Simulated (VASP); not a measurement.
# CaTlH3 (perovskite type (invented)) (Pm-3m) in VASP: settings compared

The runs below take CaTlH3 (perovskite type (invented)) through single point, relaxation of cell and atoms, with PBEsol, BLYP.

Program: VASP 6.6.1. These are calculated values, not measurements. Logs are shortened: lines on timing, memory, paths and dates and some standing lists are left out, and cuts for length are marked.

### Step 1. The cell of the first run

Symmetry: Pm-3m, No. 221, cubic system. Conventional cell: a = 4.309 Å, b = 4.309 Å, c = 4.309 Å, α = 90.00°, β = 90.00°, γ = 90.00°. Within 4.0 Å of Tl (site symmetry m-3m) lie 12 H at 3.05 Å and 8 Ca at 3.73 Å. Ca (site symmetry m-3m) has 6 H at 2.15 Å within 2.9 Å. H (site symmetry 4/mmm) has 2 Ca at 2.15 Å within 2.9 Å.

### Step 2. Single point, PBEsol

INCAR

```
SYSTEM = CaTlH3
PREC = Accurate
ENCUT = 520
EDIFF = 1E-7
ISMEAR = 0
SIGMA = 0.02
LREAL = .False.
LASPH = .True.
NELM = 80
ALGO = Normal
ISIF = 2
LWAVE = .False.
LCHARG = .False.
GGA = PS
NBANDS = 21
```

KPOINTS

```
Automatic mesh
0
Gamma
  6 6 6
  0 0 0
```

POSCAR

```
CaTlH3
1.0
    4.3090358713      0.0000000000      0.0000000000
    0.0000000000      4.3090358713      0.0000000000
    0.0000000000      0.0000000000      4.3090358713
Tl Ca H
1 1 3
Direct
    0.0000000000      0.0000000000      0.0000000000
    0.5000000000      0.5000000000      0.5000000000
    0.5000000000      0.5000000000      0.0000000000
    0.5000000000      0.0000000000      0.5000000000
    0.0000000000      0.5000000000      0.5000000000
```

Potentials or basis: VASP PAW PBE potentials, release 64 (Tl_d, Ca_sv, H).

Launch:

```bash
$ cat potpaw_PBE.64/Tl_d/POTCAR potpaw_PBE.64/Ca_sv/POTCAR potpaw_PBE.64/H/POTCAR > POTCAR
$ mpirun -np 1 vasp_std > vasp.out
```

OUTCAR:

```text
SYSTEM = CaTlH3
   PREC = Accurate
   ENCUT = 520
   EDIFF = 1E-7
   ISMEAR = 0
   LREAL = .False.
   LASPH = .True.
   NELM = 80
   ISIF = 2
   GGA = PS

 ion  position               nearest neighbor table
   1  0.000  0.000  0.000-
   2  0.500  0.500  0.500-
   3  0.500  0.500  0.000-
   4  0.500  0.000  0.500-
   5  0.000  0.500  0.500-

  LATTYP: Found a simple cubic cell.
 ALAT       =     4.3090358713

  Lattice vectors:

 A1 = (   4.3090358713,   0.0000000000,   0.0000000000)
 A2 = (   0.0000000000,   4.3090358713,   0.0000000000)
 A3 = (   0.0000000000,   0.0000000000,   4.3090358713)

Analysis of symmetry for initial positions (statically):
=====================================================================
 Subroutine PRICEL returns:
 Original cell was already a primitive cell.

 Routine SETGRP: Setting up the symmetry group for a
 simple cubic supercell.

 Subroutine GETGRP returns: Found 48 space group operations
 (whereof 48 operations were pure point group operations)
 out of a pool of 48 trial point group operations.

The static configuration has the point symmetry O_h .

Analysis of symmetry for dynamics (positions and initial velocities):
=====================================================================
 Subroutine PRICEL returns:
 Original cell was already a primitive cell.

 Routine SETGRP: Setting up the symmetry group for a
 simple cubic supercell.

 Subroutine GETGRP returns: Found 48 space group operations
 (whereof 48 operations were pure point group operations)
 out of a pool of 48 trial point group operations.

The dynamic configuration has the point symmetry O_h .

 Subroutine INISYM returns: Found 48 space group operations
 (whereof 48 operations are pure point group operations),
 and found     1 'primitive' translations

----------------------------------------------------------------------------------------

                                     Primitive cell

  volume of cell :      80.0093

  direct lattice vectors                    reciprocal lattice vectors
     4.309035871  0.000000000  0.000000000     0.232070475  0.000000000  0.000000000
     0.000000000  4.309035871  0.000000000     0.000000000  0.232070475  0.000000000
     0.000000000  0.000000000  4.309035871     0.000000000  0.000000000  0.232070475

  length of vectors
     4.309035871  4.309035871  4.309035871     0.232070475  0.232070475  0.232070475

  position of ions in fractional coordinates (direct lattice)
     0.000000000  0.000000000  0.000000000
     0.500000000  0.500000000  0.500000000
     0.500000000  0.500000000  0.000000000
     0.500000000  0.000000000  0.500000000
     0.000000000  0.500000000  0.500000000

  ion indices of the primitive-cell ions
   primitive index   ion index
                 1           1
                 2           2
                 3           3
                 4           4
                 5           5

----------------------------------------------------------------------------------------

 KPOINTS: Automatic mesh

Automatic generation of k-mesh.
 Grid dimensions read from file:
 generate k-points for:    6    6    6

 Generating k-lattice:

  Cartesian coordinates                     Fractional coordinates (reciprocal lattice)
     0.038678412  0.000000000  0.000000000     0.166666667  0.000000000  0.000000000
     0.000000000  0.038678412  0.000000000     0.000000000  0.166666667  0.000000000
     0.000000000  0.000000000  0.038678412     0.000000000  0.000000000  0.166666667

  Length of vectors
     0.038678412  0.038678412  0.038678412

  Shift w.r.t. Gamma in fractional coordinates (k-lattice)
     0.000000000  0.000000000  0.000000000

 Subroutine IBZKPT returns following result:
 ===========================================

 Found     20 irreducible k-points:

 Following reciprocal coordinates:
            Coordinates               Weight
  0.000000  0.000000  0.000000      1.000000
  0.166667  0.000000  0.000000      6.000000
  0.333333  0.000000  0.000000      6.000000
  0.500000  0.000000  0.000000      3.000000
  0.166667  0.166667  0.000000     12.000000
  0.333333  0.166667  0.000000     24.000000
[... 12 lines left out ...]
  0.500000  0.500000  0.333333      6.000000
  0.500000  0.500000  0.500000      1.000000
   k-points           NKPTS =     20   k-points in BZ     NKDIM =     20   number of bands    NBANDS=     21
   number of dos      NEDOS =    301   number of ions     NIONS =      5
   total plane-waves  NPLWV =  32768
   dimension x,y,z NGX =    32 NGY =   32 NGZ =   32
   dimension x,y,z NGXF=    64 NGYF=   64 NGZF=   64
   ions per type =               1   1   3
   NGX,Y,Z   is equivalent  to a cutoff of  12.35, 12.35, 12.35 a.u.
   NGXF,Y,Z  is equivalent  to a cutoff of  24.69, 24.69, 24.69 a.u.
 SYSTEM =  CaTlH3
   PREC   = accura    normal or accurate (medium, high low for compatibility)
   ISTART =      0    job   : 0-new  1-cont  2-samecut
   ICHARG =      2    charge: 1-file 2-atom 10-const
   ISPIN  =      1    spin polarized calculation?
   LNONCOLLINEAR =      F non collinear calculations
   LSORBIT =      F    spin-orbit coupling
   LASPH  =      T    aspherical Exc in radial PAW
   ENCUT  =  520.0 eV  38.22 Ry    6.18 a.u.   8.01  8.01  8.01*2*pi/ulx,y,z
   NELM   =     80;   NELMIN=  2; NELMDL= -5     # of ELM steps
   EDIFF  = 0.1E-06   stopping-criterion for ELM
   LREAL  =      F    real-space projection
   EDIFFG = 0.1E-05   stopping-criterion for IOM
   NSW    =      0    number of steps for IOM
   IBRION =     -1    ionic relax: 0-MD 1-quasi-New 2-CG
   NFREE  =      0    steps in history (QN), initial steepest desc. (CG)
   ISIF   =      2    stress and relaxation
   ISYM   =      2    0-nonsym 1-usesym 2-fastsym
   POTIM  = 0.5000    time-step for ionic-motion
   TEBEG  =    0.0;   TEEND  =   0.0 temperature during run
   PSTRESS=    0.0 pullay stress
   NELECT =      26.0000    total number of electrons
   NUPDOWN=      -1.0000    fix difference up-down
   EMIN   =  10.00;   EMAX   =-10.00  energy-range for DOS
   EFERMI =   0.00;   METHOD = LEGACY
   ISMEAR =     0;   SIGMA  =   0.02  broadening in eV -4-tet -1-fermi 0-gaus
   EFERMI_NEDOS =   21; number of points for ismear=-14 and -15
   IALGO  =     38    algorithm
   IMIX   =      4    mixing-type and parameters
     AMIX     =   0.40;   BMIX     =  1.00
     AMIX_MAG =   1.60;   BMIX_MAG =  1.00
  volume/ion in A,a.u.               =      16.00       107.99
  Fermi-wavevector in a.u.,A,eV,Ry     =   1.125518  2.126921 17.235739  1.266791
  Thomas-Fermi vector in A             =   2.262196
   LORBIT       =      0    0 simple, 1 ext, 2 COOP (PROOUT), +10 PAW based schemes
   GGA     = PS    functional components
   LHFCALC =     F    Hartree Fock is set to
   AEXX    =    0.0000 exact exchange contribution
   IVDW    =     0    specifies the selected vdW correction
   LEPSILON=     F    determine dielectric tensor
   LRPA    =     F    only Hartree local field effects (RPA)
 non-spin polarized calculation
 Gauss-broadening in eV      SIGMA  =   0.02
  energy-cutoff  :      520.00
  volume of cell :       80.01
 maximum number of plane-waves:      2178
   NGX = 17   NGY = 17   NGZ = 17

 number of electron      26.0000000 magnetization

 Free energy of the ion-electron system (eV)
  ---------------------------------------------------
  ext. energy  EPLUGINS =         0.00000000
  ---------------------------------------------------
  free energy    TOTEN  =       -15.01700755 eV

  energy without entropy =      -15.01700755  energy(sigma->0) =      -15.01700755

 E-fermi :   2.0610     XC(G=0):  -9.0128

 val. band max:        1.9651038645   @ k =   0.5000   0.0000   0.0000
 cond. band min:       2.1449167648   @ k =   0.5000   0.5000   0.5000
 fundamental gap:      0.1798129003
 Fermi energy:         2.0610079631

 k-point     1 :       0.0000    0.0000    0.0000
  band No.  band energies     occupation
      1     -37.1823      2.00000
      2     -18.3110      2.00000
      3     -18.3110      2.00000
      4     -18.3110      2.00000
      5      -8.8948      2.00000
      6      -8.8948      2.00000
[... 13 lines left out ...]
     20      11.2146      0.00000
     21      11.2146      0.00000

 k-point     2 :       0.1667    0.0000    0.0000
  band No.  band energies     occupation
      1     -37.1817      2.00000
      2     -18.3274      2.00000
      3     -18.3103      2.00000
      4     -18.3103      2.00000
      5      -8.8917      2.00000
      6      -8.8753      2.00000
[... 13 lines left out ...]
     20      10.5621      0.00000
     21      10.6236      0.00000

 k-point     3 :       0.3333    0.0000    0.0000
  band No.  band energies     occupation
      1     -37.1806      2.00000
      2     -18.3598      2.00000
      3     -18.3090      2.00000
      4     -18.3090      2.00000
      5      -8.8854      2.00000
      6      -8.8365      2.00000
[... 13 lines left out ...]
     20       8.8483      0.00000
     21       9.5690      0.00000
[... 361 lines left out ...]
 k-point    19 :       0.5000    0.5000    0.3333
  band No.  band energies     occupation
      1     -37.1761      2.00000
      2     -18.3680      2.00000
      3     -18.3680      2.00000
      4     -18.3517      2.00000
      5      -8.8789      2.00000
      6      -8.8661      2.00000
[... 13 lines left out ...]
     20       8.8609      0.00000
     21       8.8609      0.00000

 k-point    20 :       0.5000    0.5000    0.5000
  band No.  band energies     occupation
      1     -37.1755      2.00000
      2     -18.3672      2.00000
      3     -18.3672      2.00000
      4     -18.3672      2.00000
      5      -8.8750      2.00000
      6      -8.8750      2.00000
[... 13 lines left out ...]
     20       9.1918      0.00000
     21       9.1918      0.00000

------------------------ aborting loop because EDIFF is reached ----------------------------------------

  FORCE on cell =-STRESS in cart. coord.  units (eV):
  Direction    XX          YY          ZZ          XY          YZ          ZX
  --------------------------------------------------------------------------------------
  -------------------------------------------------------------------------------------
  Total       -0.0062041     -0.0062041     -0.0062041     -0.0000000     -0.0000000      0.0000000
  in kB       -0.1242357     -0.1242357     -0.1242357     -0.0000000     -0.0000000      0.0000000
  external PRESSURE =      -0.1242357 kB  Pullay stress =       0.0000000 kB

 VOLUME and BASIS-vectors are now :
 -----------------------------------------------------------------------------
  energy-cutoff  :      520.00
  volume of cell :       80.01
      direct lattice vectors                 reciprocal lattice vectors
     4.309035871  0.000000000  0.000000000     0.232070475  0.000000000  0.000000000
     0.000000000  4.309035871  0.000000000     0.000000000  0.232070475  0.000000000
     0.000000000  0.000000000  4.309035871     0.000000000  0.000000000  0.232070475

 POSITION                                       TOTAL-FORCE (eV/Angst)
 -----------------------------------------------------------------------------------
      0.00000      0.00000      0.00000         0.000000      0.000000      0.000000
      2.15452      2.15452      2.15452         0.000000      0.000000      0.000000
      2.15452      2.15452      0.00000         0.000000      0.000000      0.000000
      2.15452      0.00000      2.15452         0.000000      0.000000      0.000000
      0.00000      2.15452      2.15452         0.000000      0.000000      0.000000
 -----------------------------------------------------------------------------------
    total drift:                                0.000000      0.000000     -0.000000

  FREE ENERGIE OF THE ION-ELECTRON SYSTEM (eV)
  ---------------------------------------------------
  free  energy   TOTEN  =       -15.0170075495 eV

  energy  without entropy=      -15.0170075495  energy(sigma->0) =      -15.01700755
```

Run time: 26 s. Hardware: 1 thread of AMD EPYC 9R45 (Zen 5), shared host; peak memory 0.16 GiB.

What came out:

| Quantity | Value |
| --- | --- |
| Free energy | -15.0170 eV |
| Pressure | 0.0 GPa |
| Band gap on the k mesh | 0.18 eV, indirect (least direct gap 1.36 eV) |

Levels at points of the mesh, in eV from the valence-band top:
```csv
k point,band 10,band 11,band 12,band 13,band 14,band 15,band 16,band 17
"(0.00, 0.00, 0.00)",-7.21,-1.74,-1.74,-0.44,2.96,2.96,2.96,5.51
"(0.50, 0.00, 0.00)",-5.86,-4.15,-1.66,0.00,2.82,2.82,4.70,5.54
"(0.50, 0.50, 0.00)",-5.01,-2.38,-2.35,-2.35,3.71,3.71,4.58,4.58
"(0.50, 0.50, 0.50)",-4.26,-1.18,-1.18,-1.18,0.18,0.18,0.18,5.21
```

Caveat: the PAW data sets were made with another functional, which shifts forces and pressure a little; spin-orbit coupling is left out, which moves the levels of the heavy elements.

### Step 3. Single point, PBEsol

INCAR

```
SYSTEM = CaTlH3
PREC = Accurate ; ENCUT = 520
EDIFF = 1E-6 ; ISMEAR = 0
SIGMA = 0.01 ; LREAL = .False.
LASPH = .True. ; NELM = 60
ALGO = Normal ; ISIF = 2
LWAVE = .False. ; LCHARG = .False.
GGA = PS ; NBANDS = 21
```

KPOINTS

```
regular mesh
0
Gamma
  8 8 8
  0 0 0
```

POSCAR is that of step 2.

Potentials or basis: VASP PAW PBE potentials, release 64 (Tl_d, Ca_sv, H).

Launch:

```bash
$ cat potpaw_PBE.64/Tl_d/POTCAR potpaw_PBE.64/Ca_sv/POTCAR potpaw_PBE.64/H/POTCAR > POTCAR
$ mpirun -np 1 vasp_std > vasp.out
```

Wall time 37 s (1 thread of AMD EPYC 9R45 (Zen 5), shared host); peak memory 0.18 GiB.

Results (log left out):

```yaml
Free_energy: -15.0174 eV
Pressure: 0.0 GPa
Band_gap_on_the_k_mesh: 0.18 eV, indirect (least direct gap 1.36 eV)
```

Levels at points of the mesh, in eV from the valence-band top:
```
           k point  band 11  band 12  band 13  band 14  band 15  band 16
(0.00, 0.00, 0.00)    -1.74    -1.74    -0.44     2.96     2.96     2.96
(0.50, 0.00, 0.00)    -4.15    -1.66     0.00     2.82     2.82     4.70
(0.50, 0.50, 0.00)    -2.38    -2.35    -2.35     3.71     3.71     4.58
(0.50, 0.50, 0.50)    -1.18    -1.18    -1.18     0.18     0.18     0.18
```

Caveat: the PAW data sets were made with another functional, which shifts forces and pressure a little; spin-orbit coupling is left out, which moves the levels of the heavy elements.

(Part 1 of 2 ends here.)
